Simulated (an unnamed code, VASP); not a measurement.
# In4BiP3: VASP beside the unnamed code, part 2 of 2

Aim: how closely do two programs agree when they are given the same cell, functional and k mesh? The cell is generated by rule, not measured, and may not be a known phase. The cell is taken from a series of runs on this material, whose earlier steps may have relaxed, scaled, displaced or heated it; both programs get it as it stands.

VASP 6.6.1 and the unnamed code.

So far. Step 2 (VASP: single point, HSE06): The gap is read on the k-mesh alone, so it is an upper bound where the band edges lie off the mesh. The k-mesh is coarse for exact exchange; levels may shift by about 0.1 eV on a finer one. The PAW data sets were made with PBE, which is usual practice but a small mismatch for other functionals.

The structure was built from a prototype and need not be the compound's stable phase.

### Step 3. The unnamed code: single point, HSE06

Level of this step: the unnamed code beside VASP: Kohn-Sham DFT, plane waves, HSE06 (unnamed code).

The unnamed code runs on its PAW soft_1 files.

The same cell, functional, mesh and smearing now go to the unnamed code, which takes its cutoff from its data sets.

input.yaml reads:

```yaml
crystal:
  lattice:
    - [-0.0166260938, 6.0224343819, -6.0475434679]
    - [6.005808288, 6.005808288, 0.0]
    - [6.0224343819, -0.0166260938, -6.0475434679]
  atoms:
    - { symbol: In, position: [0.0098993846, 0.0075376298, -0.0249746442] }
    - { symbol: In, position: [0.0098993846, 0.5075376298, -0.0249746442] }
    - { symbol: In, position: [0.498786509, 0.501213491, -0.001213491] }
    - { symbol: In, position: [0.498786509, 0.001213491, -0.001213491] }
    - { symbol: In, position: [0.0176941436, 0.4823058564, 0.5176941436] }
    - { symbol: In, position: [0.0176941436, -0.0176941436, 0.5176941436] }
    - { symbol: In, position: [0.4750253558, 0.0075376298, 0.5098993846] }
    - { symbol: In, position: [0.4750253558, 0.5075376298, 0.5098993846] }
    - { symbol: P, position: [0.8734432453, 0.3746805385, 0.8771956778] }
    - { symbol: P, position: [0.8734432453, 0.8746805385, 0.8771956778] }
    - { symbol: P, position: [0.3752133797, 0.8747866203, 0.8752133797] }
    - { symbol: P, position: [0.3752133797, 0.3747866203, 0.8752133797] }
    - { symbol: Bi, position: [0.8727423042, 0.8772576958, 0.3727423042] }
    - { symbol: Bi, position: [0.8727423042, 0.3772576958, 0.3727423042] }
    - { symbol: P, position: [0.3771956778, 0.3746805385, 0.3734432453] }
    - { symbol: P, position: [0.3771956778, 0.8746805385, 0.3734432453] }
kpoints:
  mp_grid: { grid: [2, 2, 2] }
hamiltonian:
  xc: hse06
  pseudopotentials: { kind: paw, paw: { folder: soft_1 } }
scf:
  occupations: { method: fermi_dirac, width: 0.03 }
  n_extra_bands: 9
output:
  eigenvalues: true
```

Launch:

```bash
dft run input.yaml --threads 4 --pin off --max-ram 17510MiB --backend cpu --events-out ev --progress --plain --runs-dir out
```

Numbers of over 12 decimals in the logs are rounded to 6 here.

What it wrote:

```text
scf.n_extra_bands = 9 over 82 filled bands (N_el = 164.0): the run solves 91 bands
Engine: dft, aarch64-unknown-linux-gnu
Pseudopotentials: kind: paw
Pseudopotential: In, paw, valence charge 13, recommended cutoff 420 eV (normal), soft_1/In.paw
Pseudopotential: P, paw, valence charge 5, recommended cutoff 420 eV (normal), soft_1/P.paw
Pseudopotential: Bi, paw, valence charge 15, recommended cutoff 420 eV (normal), soft_1/Bi.paw
Functional definition: HSE06
  parameter a = 0.25
  parameter omega = 0.11/bohr
  exchange = pbe_x - a*pbe_x_sr(omega) + a*exact_x_sr(omega)
  correlation = pbe_c
Crystal: 16 atoms, lattice volume = 438.682 Å³
Basis set: ecut = 420 eV, 8593 PW (Γ)
Bands: 91, of which v1, the nominal top of the filled ones, is band 82 counted from 1 (81 counted from 0)
Symmetry: 8 space group operations
Space group: Amm2 (ITA 38), of the structure as read, at distance tolerance 7.6e-5 Å
k-points: 5 of 8
Non-local potential: In, projectors of the file, l = 0: 2, l = 1: 2, l = 2: 2, l = 3: 1
Non-local potential: P, projectors of the file, l = 0: 2, l = 1: 2, l = 2: 1
Non-local potential: Bi, projectors of the file, l = 0: 2, l = 1: 2, l = 2: 2, l = 3: 1
PAW form: soft (Blöchl's): semilocal exchange-correlation on the pseudo side does not see the compensation charge
PAW frozen core: In, regenerated for the run's functional, and the local potential with it (the file was generated under x = pbe(κ = 0.804, μ = 0.219515), c = pbe(β = 0.066725))
PAW frozen core: P, regenerated for the run's functional, and the local potential with it (the file was generated under x = pbe(κ = 0.804, μ = 0.219515), c = pbe(β = 0.066725))
PAW frozen core: Bi, regenerated for the run's functional, and the local potential with it (the file was generated under x = pbe(κ = 0.804, μ = 0.219515), c = pbe(β = 0.066725))
PAW one-centre angular grid: In, 590 points (default); XC on 64 Gauss nodes
PAW one-centre angular grid: P, 110 points (default); XC on 64 Gauss nodes
PAW one-centre angular grid: Bi, 590 points (default); XC on 64 Gauss nodes
Initial density: superposition of atomic densities (chi_scale 0.1, normalization cell, long waves kept (reshape's long-wave potential 0.01 eV rms))
Initial wavefunctions: pseudopotential atomic-orbital guess
Functional: x = pbe(κ = 0.804, μ = 0.219515), c = pbe(β = 0.066725), warm-up for x = pbe(κ = 0.804, μ = 0.219515) + 0.25 (exact − pbe) at short range (hse, ω = 0.207870 Å⁻¹), c = pbe(β = 0.066725); HSE06 as pw.x's `hse` composes it (authors' and Libxc's form: `xc: wpbeh`)
SCF iter   1: F=—  HF=-74117.187338 eV  |F-HF|=—  |Δ(HF+E_count)|=         —  Δρ=3.09e-2  dr2=6.02e0  ethr=1.00e-1  ⟨swp⟩=4.4  Hψ=1295  notcnv=0
preconditioner: auto → none  [insulator: Δε(μ)=0.279 eV  Ē_g=13.619 eV  σ=0.030 eV  W_gap=0.98  n_scr=88 (ndim 8)  ℏωp=22.7 eV  f_vac=0.000  D(μ)=0.22/eV (n_scr^D=0)]
SCF iter   2: F=—  HF=-74116.234717 eV  |F-HF|=—  |Δ(HF+E_count)|=   9.53e-1  Δρ=1.55e-2  dr2=9.57e-1  ethr=3.67e-3  ⟨swp⟩=6.2  Hψ=1263  notcnv=0  defer=2
SCF iter   3: F=—  HF=-74116.172866 eV  |F-HF|=—  |Δ(HF+E_count)|=   6.19e-2  Δρ=6.38e-3  dr2=2.32e-1  ethr=5.83e-4  ⟨swp⟩=7.0  Hψ=1299  notcnv=0
SCF iter   4: F=—  HF=-74116.160275 eV  |F-HF|=—  |Δ(HF+E_count)|=   1.26e-2  Δρ=1.94e-3  dr2=5.24e-2  ethr=1.41e-4  ⟨swp⟩=6.8  Hψ=1290  notcnv=0  defer=1
iter 5 solved again at ethr=2.01e-6 eV; its pass at ethr=3.19e-5 eV (dr2=3.29e-3 eV) is discarded
SCF iter   5: F=—  HF=-74116.152171 eV  |F-HF|=—  |Δ(HF+E_count)|=   8.10e-3  Δρ=6.44e-4  dr2=3.71e-3  ethr=2.01e-6  ⟨swp⟩=4.0  Hψ=2336  notcnv=0
SCF iter   6: F=—  HF=-74116.151579 eV  |F-HF|=—  |Δ(HF+E_count)|=   5.93e-4  Δρ=3.10e-4  dr2=2.37e-4  ethr=2.01e-6  ⟨swp⟩=4.0  Hψ=1039  notcnv=0
SCF iter   7: F=—  HF=-74116.151718 eV  |F-HF|=—  |Δ(HF+E_count)|=   1.40e-4  Δρ=1.20e-4  dr2=5.09e-5  ethr=1.44e-7  ⟨swp⟩=4.4  Hψ=1244  notcnv=0
SCF iter   8: F=-74116.151742 eV  HF=-74116.151742 eV  |F-HF|=2.51e-7  |Δ(HF+E_count)|=   2.37e-5  Δρ=3.97e-5  dr2=8.89e-6  ethr=3.10e-8  ⟨swp⟩=4.8  Hψ=1058  notcnv=0
SCF 1 stopped early in 8 iterations: F = -74116.151742 eV  dr2 = 8.89e-6
  greatest PAW one-centre occupation: 0.986 electrons in one spin orbital (limit 2), on the Bi atom at site 13 (counted from 0), in its partial waves of l = 2
Initial density: handed on by an earlier stage of this run
Initial wavefunctions: those handed on with the density
Functional: x = pbe(κ = 0.804, μ = 0.219515) + 0.25 (exact − pbe) at short range (hse, ω = 0.207870 Å⁻¹), c = pbe(β = 0.066725); HSE06 as pw.x's `hse` composes it (authors' and Libxc's form: `xc: wpbeh`)
Exchange kernel: α = 0.2500, screened, ω = 0.2079 Å⁻¹, Wigner–Seitz truncation, v(0) = 1034.5114 eV·Å³, q-mesh 2×2×2, nearest image of the exchange supercell L = 16.99 Å, pair-density grid 32×32×32, without the augmentation charges, whose exchange is taken in its separable form by FFT convolution over the k-point mesh (sized by the pseudopotential files, 48×48×48 at the most), smooth part of the exact exchange by density-matrix convolution
Frozen-core exchange: fock
SCF iter   1: F=—  HF=-74158.627139 eV  |F-HF|=—  |Δ(HF+E_count)|=         —  Δρ=4.65e-3  dr2=6.75e-2  ethr=5.42e-8  ⟨swp⟩=14.0  Hψ=3260  notcnv=1
preconditioner: auto → none  [insulator: Δε(μ)=0.204 eV  Ē_g=14.216 eV  σ=0.030 eV  W_gap=0.93  n_scr=88 (ndim 8)  ℏωp=21.3 eV  f_vac=0.034  D(μ)=0.53/eV (n_scr^D=0)]
SCF iter   2: F=—  HF=-74158.607348 eV  |F-HF|=—  |Δ(HF+E_count)|=   1.98e-2  Δρ=1.12e-3  dr2=1.22e-2  ethr=5.42e-8  ⟨swp⟩=7.4  Hψ=2196  notcnv=0
SCF iter   3: F=—  HF=-74158.659180 eV  |F-HF|=—  |Δ(HF+E_count)|=   5.18e-2  Δρ=1.04e-3  dr2=4.49e-3  ethr=5.42e-8  ⟨swp⟩=7.4  Hψ=2256  notcnv=0
SCF iter   4: F=—  HF=-74158.658108 eV  |F-HF|=—  |Δ(HF+E_count)|=   1.07e-3  Δρ=1.39e-4  dr2=4.25e-4  ethr=5.42e-8  ⟨swp⟩=5.6  Hψ=1823  notcnv=0
SCF iter   5: F=—  HF=-74158.659385 eV  |F-HF|=—  |Δ(HF+E_count)|=   1.28e-3  Δρ=1.63e-4  dr2=1.66e-4  ethr=5.42e-8  ⟨swp⟩=5.6  Hψ=1616  notcnv=0
SCF iter   6: F=-74158.659346 eV  HF=-74158.659346 eV  |F-HF|=5.15e-7  |Δ(HF+E_count)|=   3.86e-5  Δρ=2.37e-5  dr2=1.20e-5  ethr=5.42e-8  ⟨swp⟩=4.0  Hψ=1043  notcnv=0
SCF 2 stopped early in 6 iterations: F = -74158.659346 eV  dr2 = 1.20e-5
hybrid outer 1: dexx = +6.066e-2 eV, tail = 8.89e-5 eV
Exchange kernel: α = 0.2500, screened, ω = 0.2079 Å⁻¹, Wigner–Seitz truncation, v(0) = 1034.5114 eV·Å³, q-mesh 2×2×2, nearest image of the exchange supercell L = 16.99 Å, pair-density grid 32×32×32, without the augmentation charges, whose exchange is taken in its separable form by FFT convolution over the k-point mesh (sized by the pseudopotential files, 48×48×48 at the most), smooth part of the exact exchange by density-matrix convolution
Frozen-core exchange: fock
SCF iter   1: F=—  HF=-74158.657960 eV  |F-HF|=—  |Δ(HF+E_count)|=         —  Δρ=3.56e-5  dr2=8.70e-6  ethr=2.71e-7  ⟨swp⟩=8.2  Hψ=1122  notcnv=0
preconditioner: auto → none  [insulator: Δε(μ)=0.200 eV  Ē_g=14.193 eV  σ=0.030 eV  W_gap=0.93  n_scr=88 (ndim 8)  ℏωp=21.3 eV  f_vac=0.035  D(μ)=0.56/eV (n_scr^D=0)]
iter 2 solved again at ethr=2.53e-10 eV; its pass at ethr=4.49e-9 eV (dr2=4.14e-7 eV) is discarded
SCF iter   2: F=—  HF=-74158.657960 eV  |F-HF|=—  |Δ(HF+E_count)|=   7.13e-8  Δρ=1.03e-5  dr2=7.31e-7  ethr=2.53e-10  ⟨swp⟩=3.0  Hψ=2298  notcnv=0
SCF iter   3: F=—  HF=-74158.657962 eV  |F-HF|=—  |Δ(HF+E_count)|=   1.89e-6  Δρ=6.84e-6  dr2=2.50e-7  ethr=2.53e-10  ⟨swp⟩=5.6  Hψ=1539  notcnv=0  defer=1
SCF iter   4: F=-74158.657962 eV  HF=-74158.657962 eV  |F-HF|=1.17e-8  |Δ(HF+E_count)|=   6.27e-8  Δρ=1.41e-6  dr2=2.39e-8  ethr=1.36e-10  ⟨swp⟩=4.2  Hψ=1020  notcnv=0
SCF 3 converged in 4 iterations: F = -74158.657962 eV  dr2 = 2.39e-8
hybrid outer 2: dexx = +2.363e-6 eV, tail = 7.15e-8 eV, Δε = 2.93e-3 eV (about 1.10e-4 eV left of the loop's levels)
hybrid SCF converged: 2 outer / 10 inner (+8 warm-up), last move |dexx| = 2.36e-6 eV, tail = 7.15e-8 eV
Stability not checked: this state was not tested for a lower state beside it, because the functional holds exact exchange (a hybrid, or Hartree-Fock), whose exchange loop this test does not read (fock_operator; see scf.lower_state_search)
Free energy (F): -74158.657962 eV
Frozen-core exchange: fock
Harris-Foulkes:  -74158.657962 eV  (|F-HF|=1.17e-8)
Internal energy: -74158.655714 eV  (E = F + TS)
E sigma→0 (E₀):  -74158.656838 eV
Entropy (-TS):   -0.002248 eV (-0.141 meV/atom)
Fermi energy:    7.792887 eV
--- Per-component energies (eV) ---
  E_band       = -923.639440
  E_kinetic    = 2681.594456
  E_local      = -13793.107282  (includes V_loc(G=0)·N_el)
  E_nonlocal   = 3613.043735
  E_hartree    = 5534.809875
  E_xc         = -1507.006352
  E_vxc        = -1075.549730  (∫ρ·V_xc dr)
  E_exx        = -377.971115  (= α·E_x^exact, valence–valence)
  E_paw        = -58406.328835  (= ΣΔE_a)
  E_vpaw       = -2663.305836  (= ΣTr[D̂ρ^β])
  E_aug_tail   = 0.001625  (compensation charges beyond the density's cutoff)
  E_ewald      = -11907.630350
  E_core_change = 3.938529  (= ΣΔE_core)
  E_smearing   = -0.002248  (= −TS)
  E_closure    = -0.000000  (closes the sum)
  Σ components = -74158.657962   (vs F -74158.657962, Δ=0.00e0)
--- Band table (eV; the first three rows and the last of 5) ---
  k-point 0: bands = [... 78 lower, 6.6183, 7.2632, 7.3071, 7.6922, 7.8932, 8.6412, 8.8044, 8.8066, ... 5 higher]
  k-point 1: bands = [... 78 lower, 6.0364, 6.0707, 6.9357, 7.5361, 8.7893, 9.3967, 9.6323, 9.7955, ... 5 higher]
  k-point 2: bands = [... 78 lower, 6.6971, 6.6971, 6.7085, 6.7085, 9.0115, 9.0115, 9.8462, 9.8462, ... 5 higher]
  k-point 4: bands = [... 78 lower, 5.5691, 6.0209, 6.4683, 7.1871, 9.7614, 9.8829, 10.1215, 10.1978, ... 5 higher]
```

Elapsed: 72 s, on 4 threads of Arm Neoverse V1, shared host; peak memory 5.1 GiB.

### Step 4. Side by side

Known differences besides the potentials themselves: exact exchange at q = 0 is treated differently, which shows on coarse meshes; VASP keeps PBE cores, the unnamed code makes them for the functional; the cutoff is 420 eV in the unnamed code and 400 eV in VASP; VASP takes a coarser grid for exact exchange (PRECFOCK = Fast). Total energies have different zeros and are not compared.

Both answers:

```csv
quantity,unnamed code,VASP,difference
gap on the k mesh (eV),0.201,0.206,-0.005
```

A gap on the mesh is an upper bound, since the band edges may lie between its points; neither run holds spin-orbit coupling, which can move the band edges of a compound of Bi.

### Step 5. What came out

```yaml
difference_in_gap_on_the_k_mesh_single_point_hse06: -0.0050 eV
```

**Reading.** The difference in gap on the k mesh is -0.0050 eV (single point, HSE06), within the 0.08 eV picked in this series as the mark of a large difference. How closely two codes agree says nothing of how well the functional describes the real material.

[Lines on the potential files, build, host, timing and source positions are cut from VASP's logs without a mark.]

[Logs are printed without paths, hosts, clocks, repeated set-up lines and the standing remarks that a program may print on its own settings, such as how far it seeks lower states.]

[Hosts, paths, dates, database ids (printed as entryN), source tags and the programs' standing remarks are cut or masked in the printed files.]

[VASP runs that did not converge can be left out without a line of their own.]
